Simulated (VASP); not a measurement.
Input:

```xyz
6
Lattice="1.6094 -2.7875 0.0000 1.6094 2.7875 0.0000 0.0000 0.0000 13.5775" Properties=species:S:1:pos:R:3 pbc="T T T"
W      1.6094     0.9292     3.3944
W      1.6094    -0.9292    10.1831
Se     1.6094     0.9292    11.8171
Se     1.6094    -0.9292     5.0283
Se     1.6094    -0.9292     1.7604
Se     1.6094     0.9292     8.5492
```

The numbers are results of MS2 meta-GGA, VASP's PBE PAW potentials (set 64) (plane waves; VASP), not measurements. Run with 520 eV cut-off, 8×8×2 Γ-centred mesh, Gaussian smearing of 0.050 eV, potentials W_sv Se.

Question: The ions and cell shape at fixed volume are relaxed. Predict the relaxed structure.

Answer: 
```xyz
6
Lattice="1.6341 -2.8303 0.0000 1.6341 2.8303 0.0000 0.0000 0.0000 13.1705" Properties=species:S:1:pos:R:3 pbc="T T T"
W      1.6341     0.9434     3.2926
W      1.6341    -0.9434     9.8779
Se     1.6341     0.9434    11.5493
Se     1.6341    -0.9434     4.9641
Se     1.6341    -0.9434     1.6211
Se     1.6341     0.9434     8.2064
```
Space group P6_3/mmc (194), at a tolerance of 0.03 Å.

Question: How much energy does the relaxation gain?

Answer: The energy (σ→0) changes by -30.9 meV/atom, in 8 ionic steps.

The compound is WSe2 in the 2H layered structure. This cell is one point of a volume scan, at 0.94 of the reference volume. Symmetry was kept, so distortions that lower it aren't found.
